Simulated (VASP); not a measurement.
Consider the following.

```
Ta
1.0
   -1.65973     1.65973     1.65973
    1.65973    -1.65973     1.65973
    1.65973     1.65973    -1.65973
Ta
1
Direct
  0.00000   0.00000   0.00000
```

Calculation: PBE GGA, VASP's PBE PAW potentials (set 64) (plane waves; VASP). Settings: 480 eV cut-off, 14×14×14 Γ-centred mesh, first-order Methfessel-Paxton smearing of 0.10 eV, potentials Ta_pv.

Each row applies one change to this cell, which was relaxed at other settings and keeps the small stress of the first row; at a fixed cut-off the stress holds a Pulay part, so it need not integrate to ΔE exactly. Stress is in GPa, positive when the cell is compressed.

```tsv
change	ΔE (meV/atom)	σxx	σyy	σzz	largest shear component, with its sign (GPa)	largest force (eV/Å)
none	0.0	-0.01	-0.01	-0.01	0.00	0.000
uniaxial strain of +1.5 % along x	…	…	…	…	…	…
isotropic strain of -1.5 %	24.9	10.12	10.12	10.12	0.00	0.000
uniaxial strain of +4.0 % along z	25.3	-5.52	-5.52	-10.81	0.00	0.000
uniaxial strain of -3.0 % along y	14.8	5.28	9.46	5.28	0.00	0.000
biaxial strain of -3.0 % in the xz plane	50.8	15.66	10.61	15.66	0.00	0.000
biaxial strain of -4.0 % in the xz plane	…	…	…	…	…	…
```

### Question
Complete the blanks.

### Answer

- biaxial strain of -4.0 % in the xz plane, ΔE (meV/atom): 91.7
- biaxial strain of -4.0 % in the xz plane, σxx: 21.55
- biaxial strain of -4.0 % in the xz plane, σyy: 15.21
- biaxial strain of -4.0 % in the xz plane, σzz: 21.55
- biaxial strain of -4.0 % in the xz plane, largest shear component, with its sign (GPa): 0.00
- biaxial strain of -4.0 % in the xz plane, largest force (eV/Å): 0.000
- uniaxial strain of +1.5 % along x, ΔE (meV/atom): 3.2
- uniaxial strain of +1.5 % along x, σxx: -4.18
- uniaxial strain of +1.5 % along x, σyy: -2.38
- uniaxial strain of +1.5 % along x, σzz: -2.38
- uniaxial strain of +1.5 % along x, largest shear component, with its sign (GPa): 0.00
- uniaxial strain of +1.5 % along x, largest force (eV/Å): 0.000

Failed runs are left out, and for metals the shear rows, which the mesh's noise covers.

The compound is Ta in the bcc structure.
